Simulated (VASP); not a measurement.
These are RPA correlation on PBE orbitals, VASP's PBE PAW potentials (set 64) (plane waves; VASP) values and carry that method's errors.

The input files of a VASP run:

INCAR:
```
LASPH = .TRUE.   # aspherical one-centre terms
PREC = Normal
GGA = PE
ALGO = ACFDT
ENCUTGW = 300
LCHARG = .FALSE.
ISMEAR = 0   # Gaussian
SYSTEM = NaF
NBANDS = 620
NOMEGA = 12
SIGMA = 0.01   # width (eV)
LWAVE = .FALSE.
LREAL = .FALSE.   # projection in real space or not
ENCUT = 500
```

**POSCAR**
```
NaF
3.2296560
  0.0000000000   0.7071068869   0.7071068869
  0.7071068869   0.0000000000   0.7071068869
  0.7071068869   0.7071068869   0.0000000000
Na F
1 1
Direct
  0.0000000000   0.0000000000   0.0000000000
  0.5000000000   0.5000000000   0.5000000000
```

### KPOINTS
```
Automatic mesh
0
Gamma
6 6 6
0 0 0
```

POTCAR, in this order: Na_sv_GW F_GW_new (PBE.64 set). Program: vasp_std. Read from the step before: WAVECAR, WAVEDER.

Output of the run:

File OSZICAR:
```
energies w=
    0.000    1.364    0.000    4.353    0.000    8.190    0.000   13.673
    0.000   22.020    0.000   35.191    0.000   56.465    0.000   91.528
    0.000  150.795    0.000  255.718    0.000  463.730    0.000 1048.411
NQ=   1    0.0000    0.0000    0.0000,
 performed      12404000 updates of chi_q(r,r)
NQ=   2    0.1667    0.0000    0.0000,
 performed      24808000 updates of chi_q(r,r)
NQ=   3    0.3333    0.0000    0.0000,
 performed      37212000 updates of chi_q(r,r)
NQ=   4    0.5000    0.0000    0.0000,
 performed      49616000 updates of chi_q(r,r)
NQ=   5    0.1667    0.1667    0.0000,
 performed      62020000 updates of chi_q(r,r)
NQ=   6    0.3333    0.1667    0.0000,
 performed      74424000 updates of chi_q(r,r)
NQ=   7    0.5000    0.1667    0.0000,
 performed      86828000 updates of chi_q(r,r)
NQ=   8   -0.3333    0.1667    0.0000,
 performed      99232000 updates of chi_q(r,r)
NQ=   9   -0.1667    0.1667    0.0000,
 performed     111636000 updates of chi_q(r,r)
NQ=  10    0.3333    0.3333    0.0000,
 performed     124040000 updates of chi_q(r,r)
NQ=  11    0.5000    0.3333    0.0000,
 performed     136444000 updates of chi_q(r,r)
NQ=  12   -0.3333    0.3333    0.0000,
 performed     148848000 updates of chi_q(r,r)
NQ=  13    0.5000    0.5000    0.0000,
 performed     161252000 updates of chi_q(r,r)
NQ=  14    0.5000    0.3333    0.1667,
 performed     173656000 updates of chi_q(r,r)
NQ=  15   -0.3333    0.3333    0.1667,
 performed     186060000 updates of chi_q(r,r)
NQ=  16   -0.3333    0.5000    0.1667,
 performed     198464000 updates of chi_q(r,r)
```

File OUTCAR:
```


      cutoff energy     smooth cutoff   RPA   correlation   Hartree contr. to MP2
---------------------------------------------------------------------------------
            300.000           240.000      -17.0627674549      -24.1674823618
            285.714           228.571      -16.7786424529      -23.7955294642
            272.109           217.687      -16.4749155462      -23.3932708303
            259.151           207.321      -16.1523321087      -22.9613590903
            246.811           197.449      -15.8123829400      -22.5015783454
            235.058           188.046      -15.4556940460      -22.0146101489
            223.865           179.092      -15.0844283409      -21.5032980615
            213.204           170.564      -14.6993458718      -20.9685927116
  linear regression
  converged value                          -20.5807091333      -28.9475127012
```
(Selected blocks of OUTCAR.)

Only this 6×6×6 mesh was run here, so convergence in k-points is not tested. "Converged value" is VASP's label for an extrapolation in the response cutoff. It lies well below the value at 300 eV, so these cutoffs are too low for a converged absolute correlation energy, and the extrapolated value is only a rough estimate.

The compound is NaF in the rock salt structure. This cell is one point of a volume scan, at 0.96 of the reference volume.
